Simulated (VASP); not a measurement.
Calculation: PBE GGA with D3 dispersion (zero damping), VASP's PBE PAW potentials (set 64) (plane waves; VASP).

VASP ran on this input.

### INCAR
```
SYSTEM = PtS2
PREC = Accurate
ENCUT = 520
EDIFF = 1E-7
NELM = 100
ALGO = Normal
LREAL = .FALSE.
LASPH = .TRUE.
ISMEAR = -5
GGA = PE
IVDW = 11
LMAXMIX = 6
LWAVE = .FALSE.
LCHARG = .TRUE.
LORBIT = 11
NEDOS = 601
ISIF = 2
LEFG = .TRUE.
```

### KPOINTS
```
K-points
0
Gamma
 8 8 6
0 0 0
```

### POSCAR
```
PtS2
4.6498670
  0.3868777042  -0.6700918560   0.0000000000
  0.3868777042   0.6700918560   0.0000000000
  0.0000000000   0.0000000000   1.0000000677
Pt S
1 2
Cart
  0.7737554084   0.0000000000   0.0000000000
  0.3868777042   0.2233643987   0.2574930604
  0.3868777042  -0.2233643987   0.7425070073
```

POTCAR, in this order: Pt S (PBE.64 set). Program: vasp_std.

Output

### OUTCAR
```
 ion  position               nearest neighbor table
   1  0.000  0.000  0.000-   2 2.40   3 2.40   3 2.40   2 2.40   3 2.40   2 2.40
   2  0.333  0.667  0.257-   1 2.40   1 2.40   1 2.40
   3  0.667  0.333  0.743-   1 2.40   1 2.40   1 2.40
  LATTYP: Found a hexagonal cell.
 ALAT       =     3.5978598040
 C/A-ratio  =     1.2923981389
 Subroutine PRICEL returns:
 Original cell was already a primitive cell.
 Subroutine GETGRP returns: Found 12 space group operations
The static configuration has the point symmetry D_3d.
The dynamic configuration has the point symmetry D_3d.
 Subroutine INISYM returns: Found 12 space group operations
 Subroutine IBZKPT returns following result:
 Found     50 irreducible k-points:

 Following reciprocal coordinates:
            Coordinates               Weight
  0.000000  0.000000  0.000000      1.000000
  0.125000  0.000000  0.000000      6.000000
  0.250000  0.000000  0.000000      6.000000
  0.375000  0.000000  0.000000      6.000000
  0.500000  0.000000  0.000000      3.000000
  0.125000  0.125000  0.000000      6.000000
  0.250000  0.125000  0.000000     12.000000
  0.375000  0.125000  0.000000     12.000000
  0.250000  0.250000  0.000000      6.000000
  0.375000  0.250000  0.000000      6.000000
  0.000000  0.000000  0.166667      2.000000
  0.125000  0.000000  0.166667      6.000000
  0.000000  0.125000  0.166667      6.000000
  0.250000  0.000000  0.166667      6.000000
  0.000000  0.250000  0.166667      6.000000
  0.375000  0.000000  0.166667      6.000000
  0.000000  0.375000  0.166667      6.000000
  0.500000  0.000000  0.166667      6.000000
  0.125000  0.125000  0.166667     12.000000
  0.250000  0.125000  0.166667     12.000000
 -0.125000  0.375000  0.166667     12.000000
  0.375000  0.125000  0.166667     12.000000
 -0.125000  0.500000  0.166667     12.000000
  0.250000  0.250000  0.166667     12.000000
  0.375000  0.250000  0.166667     12.000000
  0.000000  0.000000  0.333333      2.000000
  0.125000  0.000000  0.333333      6.000000
  0.000000  0.125000  0.333333      6.000000
  0.250000  0.000000  0.333333      6.000000
  0.000000  0.250000  0.333333      6.000000
  0.375000  0.000000  0.333333      6.000000
  0.000000  0.375000  0.333333      6.000000
  0.500000  0.000000  0.333333      6.000000
  0.125000  0.125000  0.333333     12.000000
  0.250000  0.125000  0.333333     12.000000
 -0.125000  0.375000  0.333333     12.000000
  0.375000  0.125000  0.333333     12.000000
 -0.125000  0.500000  0.333333     12.000000
  0.250000  0.250000  0.333333     12.000000
  0.375000  0.250000  0.333333     12.000000
... (the ten points at k_z = 0.5 are left out here)
   k-points           NKPTS =     50   k-points in BZ     NKDIM =     50   number of bands    NBANDS=     15
   number of dos      NEDOS =    601   number of ions     NIONS =      3
   total plane-waves  NPLWV =  28224
   dimension x,y,z NGX =    28 NGY =   28 NGZ =   36
   dimension x,y,z NGXF=    56 NGYF=   56 NGZF=   72
   ions per type =               1   2
   PREC   = accura    normal or accurate (medium, high low for compatibility)
   ISTART =      0    job   : 0-new  1-cont  2-samecut
   ICHARG =      2    charge: 1-file 2-atom 10-const
   ISPIN  =      1    spin polarized calculation?
   LNONCOLLINEAR =      F non collinear calculations
   LSORBIT =      F    spin-orbit coupling
   INIWAV =      1    electr: 0-lowe 1-rand  2-diag
   ENCUT  =  520.0 eV  38.22 Ry    6.18 a.u.   6.69  6.69  8.65*2*pi/ulx,y,z
   NELM   =    100;   NELMIN=  2; NELMDL= -5     # of ELM steps
   EDIFF  = 0.1E-06   stopping-criterion for ELM
   LREAL  =      F    real-space projection
...
```

### OSZICAR
```
       N       E                     dE             d eps       ncg     rms          rms(c)
DAV:   1     0.115698097687E+03    0.11570E+03   -0.10639E+04  1540   0.131E+03
DAV:   2    -0.114659259226E+02   -0.12716E+03   -0.12470E+03  1864   0.246E+02
DAV:   3    -0.165694487043E+02   -0.51035E+01   -0.50702E+01  1934   0.534E+01
DAV:   4    -0.166208084966E+02   -0.51360E-01   -0.51350E-01  1892   0.595E+00
DAV:   5    -0.166216677321E+02   -0.85924E-03   -0.85922E-03  1997   0.734E-01    0.182E+01
DAV:   6    -0.155945829556E+02    0.10271E+01   -0.81099E+00  1521   0.289E+01    0.125E+01
DAV:   7    -0.153428974592E+02    0.25169E+00   -0.14262E+00  1556   0.131E+01    0.583E+00
DAV:   8    -0.153279070130E+02    0.14990E-01   -0.90768E-02  1710   0.220E+00    0.140E+00
DAV:   9    -0.153228214816E+02    0.50855E-02   -0.14368E-02  1717   0.134E+00    0.259E-01
DAV:  10    -0.153229954597E+02   -0.17398E-03   -0.18380E-03  1815   0.316E-01    0.734E-02
DAV:  11    -0.153230364814E+02   -0.41022E-04   -0.56189E-05  1836   0.662E-02    0.421E-02
DAV:  12    -0.153230398569E+02   -0.33755E-05   -0.95408E-06  1808   0.301E-02    0.111E-02
DAV:  13    -0.153230410041E+02   -0.11472E-05   -0.15327E-06  1794   0.968E-03    0.379E-03
DAV:  14    -0.153230410913E+02   -0.87231E-07   -0.20499E-07  1694   0.384E-03
   1 F= -.16391440E+02 E0= -.16391440E+02  d E =0.000000E+00
```

File OUTCAR:
```
------------------------ aborting loop because EDIFF is reached ----------------------------------------
 Edisp (eV)   -1.06840
  FORCE on cell =-STRESS in cart. coord.  units (eV):
  Direction    XX          YY          ZZ          XY          YZ          ZX
  --------------------------------------------------------------------------------------
  Total       0.04974     0.04974    -0.07656     0.00000    -0.00000     0.00000
  in kB       1.52884     1.52884    -2.35328     0.00000    -0.00000     0.00000
  external pressure =        0.23 kB  Pullay stress =        0.00 kB
  volume of cell :       52.13
      direct lattice vectors                 reciprocal lattice vectors
     1.798929870 -3.115838008  0.000000000     0.277943020 -0.160470473  0.000000000
     1.798929870  3.115838008  0.000000000     0.277943020  0.160470473  0.000000000
     0.000000000  0.000000000  4.649867315     0.000000000  0.000000000  0.215059900
 POSITION                                       TOTAL-FORCE (eV/Angst)
 -----------------------------------------------------------------------------------
      0.00000      0.00000      0.00000         0.000000      0.000000      0.000000
      1.79893      1.03861      1.19731         0.000000     -0.000000      0.018631
      1.79893     -1.03861      3.45256        -0.000000     -0.000000     -0.018631
 -----------------------------------------------------------------------------------
    total drift:                                0.000000     -0.000000      0.000000
  FREE ENERGIE OF THE ION-ELECTRON SYSTEM (eV)
  ---------------------------------------------------
  free  energy   TOTEN  =       -16.3914403113 eV

  energy  without entropy=      -16.3914403113  energy(sigma->0) =      -16.39144031

 total charge

# of ion       s       p       d       tot
------------------------------------------
    1        0.691   0.766   7.979   9.436
    2        1.367   2.259   0.000   3.626
    3        1.367   2.259   0.000   3.626
--------------------------------------------------
tot          3.426   5.283   7.979  16.687

 Electric field gradients after diagonalization (V/A^2)
 (convention: |V_zz| > |V_xx| > |V_yy|)
----------------------------------------------------------------------
 ion       V_xx      V_yy      V_zz     asymmetry (V_yy - V_xx)/ V_zz
----------------------------------------------------------------------
   1     -73.856   -73.856   147.712       0.000
   2      23.951    23.950   -47.902       0.000
   3      23.951    23.950   -47.902       0.000
```
(Selected blocks of OUTCAR.)

### OUTCAR
```
 val. band max:        7.9227383370   @ k =   0.0000   0.0000   0.0000

 cond. band min:       8.0570723624   @ k =   0.1250   0.1250   0.5000


 Fermi energy:         7.9655155244

 k-point     1 :       0.0000    0.0000    0.0000
  band No.  band energies     occupation
      1      -8.0359      2.00000
      2      -4.6107      2.00000
      3       0.3239      2.00000
      4       0.8127      2.00000
      5       0.8127      2.00000
      6       3.6707      2.00000
      7       3.6707      2.00000
      8       5.4385      2.00000
      9       6.2692      2.00000
     10       6.2692      2.00000
     11       7.9227      2.00000
     12       9.0434      0.00000
     13       9.0435      0.00000
     14      11.4926      0.00000
     15      12.8359      0.00000

 k-point     2 :       0.1250    0.0000    0.0000
  band No.  band energies     occupation
      1      -7.8444      2.00000
      2      -4.7521      2.00000
      3       0.5355      2.00000
      4       0.9406      2.00000
      5       1.0324      2.00000
      6       3.3712      2.00000
      7       3.5284      2.00000
      8       4.9310      2.00000
      9       6.0705      2.00000
     10       6.1658      2.00000
     11       7.3810      2.00000
     12       9.0946      0.00000
     13       9.1171      0.00000
     14      12.4366      0.00000
     15      13.5132      0.00000

 k-point     3 :       0.2500    0.0000    0.0000
  band No.  band energies     occupation
      1      -7.3137      2.00000
      2      -5.0821      2.00000
      3       1.0596      2.00000
      4       1.2573      2.00000
      5       1.5713      2.00000
      6       2.3892      2.00000
      7       3.3193      2.00000
      8       4.2794      2.00000
      9       5.6921      2.00000
     10       5.6992      2.00000
     11       6.3844      2.00000
     12       9.1771      0.00000
     13       9.4769      0.00000
     14      12.9895      0.00000
     15      14.4957      0.00000
...
```

Unless said otherwise, spin-orbit coupling is left out, though it shifts the bands of the heavy elements here.

The compound is PtS2 in the 1T layered structure. It was relaxed first. The band edges printed are the extremes over the points of the 8 × 8 × 6 mesh only, so the true gap at this level can be narrower than they suggest.
